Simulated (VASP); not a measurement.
Given:

```
CELL_PARAMETERS angstrom
      2.03452    -3.52390     0.00000
      2.03452     3.52390     0.00000
      0.00000     0.00000     5.55343
ATOMIC_POSITIONS crystal
  Mn 0.00000 0.00000 0.50000
  Mn 0.00000 0.00000 0.00000
  Sb 0.33333 0.66667 0.25000
  Sb 0.66667 0.33333 0.75000
```
Starting moments (μB, in the order of the record's atoms Mn Mn Sb Sb): 3.5 3.5 -0.1 -0.1.

These are MS2 meta-GGA, VASP's PBE PAW potentials (set 64) (plane waves; VASP 6.6.1) values and carry that method's errors. Numerical set-up: 520 eV cut-off, 10×10×6 Γ-centred mesh, tetrahedra with Blöchl corrections, potentials Mn_pv Sb.

### Question
Give the spin-up energies of bands 11 to 24 at the high-symmetry points, in eV from the Fermi level.

### Answer

```json
[
 {"band": "11", "Γ": "-4.37", "M": "-4.12", "K": "-4.85", "A": "-3.73", "L": "-3.71", "H": "-4.89"},
 {"band": "12", "Γ": "-3.83", "M": "-3.93", "K": "-3.73", "A": "-3.73", "L": "-3.71", "H": "-4.89"},
 {"band": "13", "Γ": "-3.53", "M": "-3.35", "K": "-3.73", "A": "-3.54", "L": "-3.46", "H": "-3.41"},
 {"band": "14", "Γ": "-3.53", "M": "-3.22", "K": "-3.30", "A": "-3.54", "L": "-3.46", "H": "-3.41"},
 {"band": "15", "Γ": "-3.06", "M": "-3.05", "K": "-2.84", "A": "-3.06", "L": "-2.91", "H": "-3.10"},
 {"band": "16", "Γ": "-3.06", "M": "-2.91", "K": "-2.84", "A": "-3.06", "L": "-2.91", "H": "-3.10"},
 {"band": "17", "Γ": "-2.13", "M": "-2.77", "K": "-2.33", "A": "-3.06", "L": "-2.75", "H": "-2.73"},
 {"band": "18", "Γ": "-2.13", "M": "-2.64", "K": "-2.33", "A": "-3.06", "L": "-2.75", "H": "-2.73"},
 {"band": "19", "Γ": "-0.63", "M": "-2.42", "K": "-2.30", "A": "-0.47", "L": "-2.59", "H": "-2.15"},
 {"band": "20", "Γ": "0.39", "M": "-2.16", "K": "-2.21", "A": "-0.47", "L": "-2.59", "H": "-2.15"},
 {"band": "21", "Γ": "0.39", "M": "-2.13", "K": "-0.92", "A": "1.83", "L": "-0.01", "H": "-1.88"},
 {"band": "22", "Γ": "2.37", "M": "-0.77", "K": "-0.92", "A": "1.83", "L": "-0.01", "H": "-1.88"},
 {"band": "23", "Γ": "2.37", "M": "0.73", "K": "0.21", "A": "1.83", "L": "1.33", "H": "3.41"},
 {"band": "24", "Γ": "2.87", "M": "3.32", "K": "0.21", "A": "1.83", "L": "1.33", "H": "3.41"}
]
```

### Question
Give the spin-down energies of bands 11 to 24 at the high-symmetry points, in eV from the Fermi level.

### Answer

```
band      Γ      M      K      A      L      H
----  -----  -----  -----  -----  -----  -----
11    -2.79  -3.06  -3.75  -1.86  -2.30  -4.47
12    -1.07  -2.58  -2.57  -1.86  -2.30  -4.47
13     0.15  -2.52  -2.57  -1.86  -1.70  -1.28
14     0.15  -2.23  -2.18  -1.86  -1.70  -1.28
15     0.40  -1.24  -0.24   0.81   0.46   0.51
16     0.40   0.60   0.73   0.81   0.46   0.51
17     0.49   0.93   0.81   0.81   1.07   1.05
18     0.49   0.96   0.81   0.81   1.07   1.05
19     2.08   1.05   1.55   1.04   1.12   1.32
20     2.08   1.96   1.55   1.04   1.12   1.32
21     2.88   2.18   2.14   3.37   2.35   1.86
22     3.02   2.26   2.14   3.37   2.35   1.86
23     3.05   3.55   2.77   3.37   3.28   4.73
24     4.35   4.81   2.77   3.37   3.28   4.73
```

It has no gap at this level: it comes out as a metal or semimetal.

The compound is MnSb in the NiAs type structure. It was relaxed first, which changed the volume by -7 %.
